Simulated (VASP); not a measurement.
# NaMgBr3 (perovskite type (invented)) in VASP: notebook, part 2 of 2

VASP 6.6.1. Earlier steps stand in the parts before.

**3. Single point, PBE (strain zz of -0.005)**

The input, INCAR:

```
  PREC = Accurate
  ENCUT = 520
  EDIFF = 1E-6
  ISMEAR = 0
  SIGMA = 0.01
  LREAL = F
  LASPH = T
  NELM = 100
  ALGO = Normal
  ISIF = 2
  LWAVE = F
  LCHARG = F
  GGA = PE
  NBANDS = 23
```

The input, KPOINTS:

```
regular mesh
0
Gamma
  4 4 4
```

The input, POSCAR:

```
NaMgBr3
1.0
    5.3131026940      0.0000000000      0.0000000000
    0.0000000000      5.3131026940      0.0000000000
    0.0000000000      0.0000000000      5.2865371805
Na Mg Br
1 1 3
Direct
    0.0000000000      0.0000000000      0.0000000000
    0.5000000000      0.5000000000      0.5000000000
    0.5000000000      0.5000000000      0.0000000000
    0.5000000000      0.0000000000      0.5000000000
    0.0000000000      0.5000000000      0.5000000000
```

Potentials or basis: VASP PAW PBE potentials, release 64 (Na_pv, Mg, Br).

Started as:

```console
$ cat potpaw_PBE.64/Na_pv/POTCAR potpaw_PBE.64/Mg/POTCAR potpaw_PBE.64/Br/POTCAR > POTCAR
$ mpirun -np 1 vasp_std > vasp.out
```

OUTCAR:

```text
PREC = Accurate
   ENCUT = 520
   EDIFF = 1E-6
   ISMEAR = 0
   LREAL = F
   LASPH = T
   NELM = 100
   ISIF = 2
   GGA = PE

 ion  position               nearest neighbor table
   1  0.000  0.000  0.000-
   2  0.500  0.500  0.500-   3 2.64   3 2.64   5 2.66   4 2.66   4 2.66   5 2.66
   3  0.500  0.500  0.000-   2 2.64   2 2.64
   4  0.500  0.000  0.500-   2 2.66   2 2.66
   5  0.000  0.500  0.500-   2 2.66   2 2.66

  LATTYP: Found a simple tetragonal cell.
 ALAT       =     5.3131026940
 C/A-ratio  =     0.9950000000

  Lattice vectors:

 A1 = (   5.3131026940,   0.0000000000,   0.0000000000)
 A2 = (   0.0000000000,   5.3131026940,   0.0000000000)
 A3 = (   0.0000000000,   0.0000000000,   5.2865371805)

Analysis of symmetry for initial positions (statically):
=====================================================================
 Subroutine PRICEL returns:
 Original cell was already a primitive cell.

 Routine SETGRP: Setting up the symmetry group for a
 simple tetragonal supercell.

 Subroutine GETGRP returns: Found 16 space group operations
 (whereof 16 operations were pure point group operations)
 out of a pool of 16 trial point group operations.

The static configuration has the point symmetry D_4h.

Analysis of symmetry for dynamics (positions and initial velocities):
=====================================================================
 Subroutine PRICEL returns:
 Original cell was already a primitive cell.

 Routine SETGRP: Setting up the symmetry group for a
 simple tetragonal supercell.

 Subroutine GETGRP returns: Found 16 space group operations
[... 114 lines left out ...]
   NUPDOWN=      -1.0000    fix difference up-down
   EMIN   =  10.00;   EMAX   =-10.00  energy-range for DOS
   EFERMI =   0.00;   METHOD = LEGACY
   ISMEAR =     0;   SIGMA  =   0.01  broadening in eV -4-tet -1-fermi 0-gaus
   EFERMI_NEDOS =   21; number of points for ismear=-14 and -15
   IALGO  =     38    algorithm
   IMIX   =      4    mixing-type and parameters
     AMIX     =   0.40;   BMIX     =  1.00
     AMIX_MAG =   1.60;   BMIX_MAG =  1.00
  volume/ion in A,a.u.               =      29.85       201.42
  Fermi-wavevector in a.u.,A,eV,Ry     =   0.959016  1.812278 12.513446  0.919712
  Thomas-Fermi vector in A             =   2.088175
   LORBIT       =      0    0 simple, 1 ext, 2 COOP (PROOUT), +10 PAW based schemes
   GGA     = PE    functional components
   LHFCALC =     F    Hartree Fock is set to
   AEXX    =    0.0000 exact exchange contribution
   IVDW    =     0    specifies the selected vdW correction
   LEPSILON=     F    determine dielectric tensor
   LRPA    =     F    only Hartree local field effects (RPA)
 non-spin polarized calculation
 Gauss-broadening in eV      SIGMA  =   0.01
  energy-cutoff  :      520.00
  volume of cell :      149.23
 maximum number of plane-waves:      4036
 NGX is ok and might be reduce to    40
   NGX = 19   NGY = 19   NGZ = 19

 number of electron      29.9999986 magnetization

 Free energy of the ion-electron system (eV)
  ---------------------------------------------------
  ext. energy  EPLUGINS =         0.00000000
  ---------------------------------------------------
  free energy    TOTEN  =       -14.61019506 eV

  energy without entropy =      -14.61019506  energy(sigma->0) =      -14.61019506

 E-fermi :  -0.0689     XC(G=0):  -7.7032

 val. band max:       -0.1155295732   @ k =   0.5000   0.5000   0.5000
 cond. band min:       2.6318107484   @ k =   0.0000   0.0000   0.0000
 fundamental gap:      2.7473403216
 Fermi energy:        -0.0689388795

 k-point     1 :       0.0000    0.0000    0.0000
  band No.  band energies     occupation
      1     -23.6372      2.00000
      2     -23.6372      2.00000
      3     -23.6370      2.00000
      4     -13.9357      2.00000
      5     -13.1754      2.00000
      6     -13.1699      2.00000
[... 457 lines left out ...]
     22       8.6893      0.00000
     23       9.5615      0.00000

------------------------ aborting loop because EDIFF is reached ----------------------------------------

  FORCE on cell =-STRESS in cart. coord.  units (eV):
  Direction    XX          YY          ZZ          XY          YZ          ZX
  --------------------------------------------------------------------------------------
  -------------------------------------------------------------------------------------
  Total        0.0142840      0.0142840      0.1607440      0.0000000      0.0000000      0.0000000
  in kB        0.1533530      0.1533530      1.7257491      0.0000000      0.0000000      0.0000000
  external PRESSURE =       0.6774851 kB  Pullay stress =       0.0000000 kB

 VOLUME and BASIS-vectors are now :
 -----------------------------------------------------------------------------
  energy-cutoff  :      520.00
  volume of cell :      149.23
      direct lattice vectors                 reciprocal lattice vectors
     5.313102694  0.000000000  0.000000000     0.188213942  0.000000000  0.000000000
     0.000000000  5.313102694  0.000000000     0.000000000  0.188213942  0.000000000
     0.000000000  0.000000000  5.286537180     0.000000000  0.000000000  0.189159740

 POSITION                                       TOTAL-FORCE (eV/Angst)
 -----------------------------------------------------------------------------------
      0.00000      0.00000      0.00000         0.000000      0.000000      0.000000
      2.65655      2.65655      2.64327         0.000000      0.000000      0.000000
      2.65655      2.65655      0.00000         0.000000      0.000000      0.000000
      2.65655      0.00000      2.64327         0.000000      0.000000      0.000000
      0.00000      2.65655      2.64327         0.000000      0.000000      0.000000
 -----------------------------------------------------------------------------------
    total drift:                                0.000000     -0.000000     -0.000000

  FREE ENERGIE OF THE ION-ELECTRON SYSTEM (eV)
  ---------------------------------------------------
  free  energy   TOTEN  =       -14.6101950598 eV

  energy  without entropy=      -14.6101950598  energy(sigma->0) =      -14.61019506
```

OSZICAR:

```text
N       E                     dE             d eps       ncg     rms          rms(c)
DAV:   1     0.220192483941E+03    0.22019E+03   -0.12455E+04   828   0.112E+03
DAV:   2     0.690929599321E+01   -0.21328E+03   -0.20104E+03  1091   0.248E+02
DAV:   3    -0.147607659011E+02   -0.21670E+02   -0.21536E+02  1059   0.831E+01
DAV:   4    -0.152100841140E+02   -0.44932E+00   -0.44887E+00  1003   0.142E+01
DAV:   5    -0.152188225919E+02   -0.87385E-02   -0.87337E-02  1005   0.191E+00    0.371E+00
DAV:   6    -0.147208868104E+02    0.49794E+00   -0.63273E-01  1019   0.335E+00    0.225E+00
DAV:   7    -0.146137214111E+02    0.10717E+00   -0.32924E-01  1028   0.248E+00    0.109E+00
DAV:   8    -0.146102231425E+02    0.34983E-02   -0.20044E-02   877   0.946E-01    0.220E-01
DAV:   9    -0.146101625516E+02    0.60591E-04   -0.37262E-04  1241   0.126E-01    0.116E-01
DAV:  10    -0.146102034048E+02   -0.40853E-04   -0.97506E-04   919   0.184E-01    0.326E-02
DAV:  11    -0.146101934464E+02    0.99584E-05   -0.43112E-05  1010   0.414E-02    0.626E-03
DAV:  12    -0.146101949947E+02   -0.15483E-05   -0.32212E-06   968   0.125E-02    0.228E-03
DAV:  13    -0.146101950598E+02   -0.65157E-07   -0.15373E-07   659   0.233E-03
   1 F= -.14610195E+02 E0= -.14610195E+02  d E =-.661948E-13
```

It took 32 s on 1 thread of Intel Xeon Platinum 8559C (Emerald Rapids), shared host; peak memory 0.26 GiB.

What came out:

- Free energy: -14.6102 eV
- Pressure: 0.1 GPa
- Band gap on the k mesh: 2.75 eV, indirect (least direct gap 3.28 eV)

Levels at points of the mesh, in eV from the valence-band top:
```
           k point  band 12  band 13  band 14  band 15  band 16  band 17  band 18  band 19
(0.00, 0.00, 0.00)    -0.80    -0.54    -0.53    -0.53     2.75     3.20     7.02     7.04
(0.50, 0.00, 0.00)    -1.27    -1.02    -0.63    -0.62     4.98     5.03     5.56     7.53
(0.50, 0.50, 0.00)    -1.23    -1.23    -1.12    -0.03     5.26     6.78     6.78     6.91
(0.00, 0.00, 0.50)    -1.28    -1.02    -0.63    -0.63     5.02     5.06     5.56     7.52
(0.50, 0.00, 0.50)    -1.25    -1.24    -1.13    -0.01     5.25     6.77     6.81     6.88
(0.50, 0.50, 0.50)    -1.11    -0.01     0.00     0.00     3.88     5.83     5.83     5.88
```

Caveat: the cell differs from its parent crystal (strain zz of -0.005). A k mesh can miss the band edges.

**4. Relaxation of cell and atoms, PBE**

This run uses another cell than the first one, of 30.80 Å³/atom, 1.027 times its volume.

The input, INCAR:

```
PREC = Accurate
ENCUT = 600
EDIFF = 1E-7
ISMEAR = 0
SIGMA = 0.02
LREAL = F
LASPH = T
NELM = 80
ALGO = Normal
ISIF = 3
LWAVE = F
LCHARG = F
GGA = PE
IBRION = 2
NSW = 100
EDIFFG = -0.005
```

KPOINTS is that of step 3.

Changes to POSCAR since step 3:

```diff
@@ -2,5 +2,5 @@
 1.0
-    5.3131026940      0.0000000000      0.0000000000
-    0.0000000000      5.3131026940      0.0000000000
-    0.0000000000      0.0000000000      5.2865371805
+    5.3600000000      0.0000000000      0.0000000000
+    0.0000000000      5.3600000000      0.0000000000
+    0.0000000000      0.0000000000      5.3600000000
 Na Mg Br
```

Started as:

```console
$ cat potpaw_PBE.64/Na_pv/POTCAR potpaw_PBE.64/Mg/POTCAR potpaw_PBE.64/Br/POTCAR > POTCAR
$ mpirun -np 1 vasp_std > vasp.out
```

Run time: 68 s. Hardware: 1 thread of Intel Xeon Platinum 8559C (Emerald Rapids), shared host; peak memory 0.35 GiB.

Results (log left out):

```
Free energy                            : -14.6106 eV
Relaxed volume                         : 29.93 Å³/atom
Relaxed cell                           : a = 5.309 Å, b = 5.309 Å, c = 5.309 Å, α = 90.00°, β = 90.00°, γ = 90.00°
Space group after relaxing (to 0.05 Å) : Pm-3m (No. 221)
Energy gained by relaxing              : 2.0 meV/atom
Ionic steps                            : 3
Pressure after relaxing                : 0.0 GPa
Band gap on the k mesh                 : 2.74 eV, indirect (least direct gap 3.27 eV)
```

The path:
| step | energy change (eV) | largest force (eV/Å) | pressure (GPa) | volume (Å³) |
| --- | --- | --- | --- | --- |
| 1 | 0.0000 | 0.0000 | -0.70 | 153.99 |
| 2 | -0.0088 | 0.0000 | -0.24 | 151.02 |
| 3 | -0.0098 | 0.0000 | 0.00 | 149.63 |

Final structure:
```
CELL_PARAMETERS angstrom
5.30887 0.00000 0.00000
0.00000 5.30887 0.00000
0.00000 0.00000 5.30887
ATOMIC_POSITIONS crystal
Na 0.00000 0.00000 0.00000
Mg 0.50000 0.50000 0.50000
Br 0.50000 0.50000 0.00000
Br 0.50000 0.00000 0.50000
Br 0.00000 0.50000 0.50000
```

Levels at points of the mesh, in eV from the valence-band top:
```
           k point  band 11  band 12  band 13  band 14  band 15  band 16  band 17  band 18  band 19
(0.00, 0.00, 0.00)    -0.80    -0.80    -0.53    -0.53    -0.53     2.74     3.21     7.04     7.05
(0.50, 0.00, 0.00)    -1.27    -1.27    -1.01    -0.62    -0.62     4.98     5.04     5.57     7.53
(0.50, 0.50, 0.00)    -1.39    -1.23    -1.23    -1.12    -0.01     5.25     6.78     6.78     6.95
(0.50, 0.50, 0.50)    -1.10    -1.10     0.00     0.00     0.00     3.88     5.85     5.85     5.85
```

**5. Summary**

```tsv
task	cell	cutoff (eV)	smearing	gap on the mesh (eV)	pressure (GPa)
single point	a = 5.312 Å, 5 atoms	520	gaussian 0.02 eV	2.73	-0.1
single point	a = 5.313, b = 5.313, c = 5.287 Å, 5 atoms	520	gaussian 0.01 eV	2.75	0.1
relaxation of cell and atoms	relaxed from a = 5.360 Å, 5 atoms	600	gaussian 0.02 eV	2.74	0.0
```

Alike in all rows: level PBE; potentials or basis VASP PAW PBE potentials, release 64 (Na_pv, Mg, Br); no spin polarisation; k mesh 4 × 4 × 4.

Absolute energies hang on the potentials; compare differences alone.
